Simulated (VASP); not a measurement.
Computed with PBEsol GGA, VASP's PBE PAW potentials (set 64) (plane waves; VASP).

VASP ran on this input.

POSCAR:
```
Au
1
   -0.0000000000     3.0113560501     3.0113560501
    3.0113560501     0.0000000000     3.0113560501
    3.0113560501     3.0113560501     0.0000000000
Au
2
Direct
  0.7500000000   0.7500000000   0.7500000000
  0.5000000000   0.5000000000   0.5000000000
```

INCAR:
```
SYSTEM = Au
PREC = Accurate; ENCUT = 400; LREAL = .FALSE.
LASPH = .TRUE.; ICHARG = 11
EDIFF = 1E-7; NELM = 100; ALGO = Normal
LMAXMIX = 6
ISMEAR = 0; SIGMA = 0.05
GGA = PS
LWAVE = .FALSE.; LCHARG = .FALSE.; LORBIT = 11
```

**KPOINTS**
```
k-points along high-symmetry lines
15
Line-mode
Reciprocal
  0.000000   0.000000   0.000000 ! GAMMA
  0.500000   0.000000   0.500000 ! X

  0.500000   0.000000   0.500000 ! X
  0.625000   0.250000   0.625000 ! U

  0.375000   0.375000   0.750000 ! K
  0.000000   0.000000   0.000000 ! GAMMA

  0.000000   0.000000   0.000000 ! GAMMA
  0.500000   0.500000   0.500000 ! L

  0.500000   0.500000   0.500000 ! L
  0.500000   0.250000   0.750000 ! W

  0.500000   0.250000   0.750000 ! W
  0.500000   0.000000   0.500000 ! X
```

POTCAR, in this order: Au (PBE.64 set). Program: vasp_std. Read from the step before: CHGCAR.

Output of the run:

File OSZICAR:
```
       N       E                     dE             d eps       ncg     rms          rms(c)
DAV:   1     0.102638351841E+03    0.10264E+03   -0.97531E+03  2716   0.108E+03
DAV:   2    -0.402268484602E+01   -0.10666E+03   -0.10273E+03  3085   0.234E+02
DAV:   3    -0.563227596582E+01   -0.16096E+01   -0.15980E+01  3064   0.314E+01
DAV:   4    -0.564447129691E+01   -0.12195E-01   -0.12192E-01  3284   0.284E+00
DAV:   5    -0.564467204059E+01   -0.20074E-03   -0.20074E-03  3303   0.356E-01
DAV:   6    -0.564467664961E+01   -0.46090E-05   -0.46093E-05  3220   0.490E-02
DAV:   7    -0.564467678286E+01   -0.13325E-06   -0.13318E-06  3277   0.816E-03
DAV:   8    -0.564467678668E+01   -0.38194E-08   -0.40884E-08  2566   0.132E-03
   1 F= -.56446768E+01 E0= -.56373741E+01  d E =-.146053E-01
```

File OUTCAR:
```
 val. band max:        3.4798321336   @ k =   0.5893   0.1786   0.5893

 cond. band min:       3.5055325954   @ k =   0.5804   0.1607   0.5804



 k-point     1 :       0.0000    0.0000    0.0000
  band No.  band energies     occupation
      1      -3.1315      2.00000
      2      -1.0890      2.00000
      3      -1.0890      2.00000
      4      -1.0854      2.00000
      5      -1.0854      2.00000
      6      -1.0854      2.00000
      7       0.8752      2.00000
      8       0.8752      2.00000
      9       0.8752      2.00000
     10       2.0021      2.00000
     11       2.0021      2.00000
     12      12.1955      0.00000
     13      13.1211      0.00000
     14      13.1301      0.00000
     15      13.1301      0.00000

 k-point     2 :       0.0357    0.0000    0.0357
  band No.  band energies     occupation
      1      -3.1102      2.00000
      2      -1.1822      2.00000
      3      -1.0863      2.00000
      4      -1.0863      2.00000
      5      -1.0802      2.00000
      6      -0.9877      2.00000
      7       0.8452      2.00000
      8       0.8847      2.00000
      9       0.8847      2.00000
     10       1.9914      2.00000
     11       2.0135      2.00000
     12      11.9144      0.00000
     13      12.7606      0.00000
     14      12.7606      0.00000
     15      12.9711      0.00000

 k-point     3 :       0.0714    0.0000    0.0714
  band No.  band energies     occupation
      1      -3.0465      2.00000
      2      -1.2717      2.00000
      3      -1.0891      2.00000
      4      -1.0891      2.00000
      5      -1.0537      2.00000
      6      -0.8851      2.00000
      7       0.7602      2.00000
      8       0.9129      2.00000
      9       0.9129      2.00000
     10       1.9595      2.00000
     11       2.0437      2.00000
     12      11.3893      0.00000
     13      12.1327      0.00000
     14      12.1327      0.00000
     15      12.6971      0.00000

...
```

This crystal is a metal: the lines "val. band max" and "cond. band min" give the highest filled and lowest empty levels at the sampled k-points, not the edges of a gap. The density is held fixed in this step, so its total energy and stress have no physical meaning. Unless said otherwise, spin-orbit coupling is left out, though it shifts the bands of the heavy elements here.

The structure was generated: Au was put into the diamond type (Fd-3m), which need not be its known phase. It was relaxed first, which changed the volume by +13 %.
